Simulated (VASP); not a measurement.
Calculation: PBE GGA, VASP's PBE PAW potentials (set 64) (plane waves; VASP).

VASP ran on this input.

KPOINTS:
```
Regular mesh
0
Gamma
 9 9 5
```

### INCAR
```
ALGO=Normal
EDIFF=1E-6
ENCUT=400
GGA=PE
ISIF=2
ISMEAR=0
LASPH=.TRUE.
LCHARG=.FALSE.
LMAXMIX=4
LREAL=.FALSE.
LWAVE=.FALSE.
NELECT=24.5
NELM=100
PREC=Accurate
SIGMA=0.05
SYSTEM=TiSe2
```

**POSCAR**
```
TiSe2
1
    1.7700000000    -3.0657300000     0.0000000000
    1.7700000000     3.0657300000     0.0000000000
    0.0000000000     0.0000000000     6.0100000000
Ti Se
1 2
Direct
  0.0000000000   0.0000000000   0.0000000000
  0.3333330000   0.6666670000   0.2550000000
  0.6666670000   0.3333330000   0.7450000000
```

POTCAR, in this order: Ti_sv Se (PBE.64 set). Program: vasp_std.

What VASP printed:

OUTCAR:
```
 ion  position               nearest neighbor table
   1  0.000  0.000  0.000-   2 2.55   3 2.55   3 2.55   2 2.55   3 2.55   2 2.55
   2  0.333  0.667  0.255-   1 2.55   1 2.55   1 2.55
   3  0.667  0.333  0.745-   1 2.55   1 2.55   1 2.55
  LATTYP: Found a hexagonal cell.
 ALAT       =     3.5400000611
 C/A-ratio  =     1.6977400837
 Subroutine PRICEL returns:
 Original cell was already a primitive cell.
 Subroutine GETGRP returns: Found 12 space group operations
The static configuration has the point symmetry D_3d.
The dynamic configuration has the point symmetry D_3d.
 Subroutine INISYM returns: Found 12 space group operations
 Subroutine IBZKPT returns following result:
 Found     50 irreducible k-points:

 Following reciprocal coordinates:
            Coordinates               Weight
  0.000000  0.000000  0.000000      1.000000
  0.111111  0.000000  0.000000      6.000000
  0.222222  0.000000  0.000000      6.000000
  0.333333  0.000000  0.000000      6.000000
  0.444444  0.000000  0.000000      6.000000
  0.111111  0.111111  0.000000      6.000000
  0.222222  0.111111  0.000000     12.000000
...
```

**OSZICAR**
```
       N       E                     dE             d eps       ncg     rms          rms(c)
DAV:   1     0.181459950083E+03    0.18146E+03   -0.10233E+04  1600   0.123E+03
DAV:   2    -0.208309844304E+01   -0.18354E+03   -0.18190E+03  1824   0.338E+02
DAV:   3    -0.176539278795E+02   -0.15571E+02   -0.15392E+02  2456   0.932E+01
DAV:   4    -0.180447479960E+02   -0.39082E+00   -0.38979E+00  1968   0.149E+01
DAV:   5    -0.180632440233E+02   -0.18496E-01   -0.18495E-01  2496   0.255E+00    0.120E+01
DAV:   6    -0.166538064099E+02    0.14094E+01   -0.33784E+01  2224   0.437E+01    0.874E+00
DAV:   7    -0.158203488963E+02    0.83346E+00   -0.17810E+01  2248   0.290E+01    0.435E+00
DAV:   8    -0.156686048360E+02    0.15174E+00   -0.25572E+00  2024   0.124E+01    0.170E+00
DAV:   9    -0.156376959600E+02    0.30909E-01   -0.29967E-01  2016   0.445E+00    0.343E-01
DAV:  10    -0.156388645782E+02   -0.11686E-02   -0.10109E-02  1784   0.934E-01    0.142E-01
DAV:  11    -0.156389675305E+02   -0.10295E-03   -0.55419E-03  2400   0.530E-01    0.107E-01
DAV:  12    -0.156388159678E+02    0.15156E-03   -0.70833E-04  2016   0.186E-01    0.386E-02
DAV:  13    -0.156388147091E+02    0.12588E-05   -0.10422E-04  2168   0.643E-02    0.792E-03
DAV:  14    -0.156388149228E+02   -0.21374E-06   -0.69539E-06  2008   0.168E-02
   1 F= -.15638815E+02 E0= -.15637738E+02  d E =-.215436E-02
```

**OUTCAR**
```
------------------------ aborting loop because EDIFF is reached ----------------------------------------
  FORCE on cell =-STRESS in cart. coord.  units (eV):
  Direction    XX          YY          ZZ          XY          YZ          ZX
  --------------------------------------------------------------------------------------
  Total        5.1595110      5.1595112      6.3425640      0.0000000      0.0000000      0.0000000
  in kB      126.7381858    126.7381917    155.7986909      0.0000000      0.0000000      0.0000000
  external PRESSURE =     136.4250228 kB  Pullay stress =       0.0000000 kB
  volume of cell :       65.22
      direct lattice vectors                 reciprocal lattice vectors
     1.770000000 -3.065730000  0.000000000     0.282485876 -0.163093293  0.000000000
     1.770000000  3.065730000  0.000000000     0.282485876  0.163093293  0.000000000
     0.000000000  0.000000000  6.010000000     0.000000000  0.000000000  0.166389351
  FREE ENERGIE OF THE ION-ELECTRON SYSTEM (eV)
  ---------------------------------------------------
  free  energy   TOTEN  =       -15.6388149228 eV

  energy  without entropy=      -15.6366605660  energy(sigma->0) =      -15.63773774
```
(Selected blocks of OUTCAR.)

The cell is charged, with a uniform compensating background.

The compound is TiSe2 in the 1T layered structure. The cell was not relaxed at this level. The run is one of a series of settings (ISMEAR = 0, NELECT = 24.5, SIGMA = 0.05 against the base run), some of them coarse on purpose.
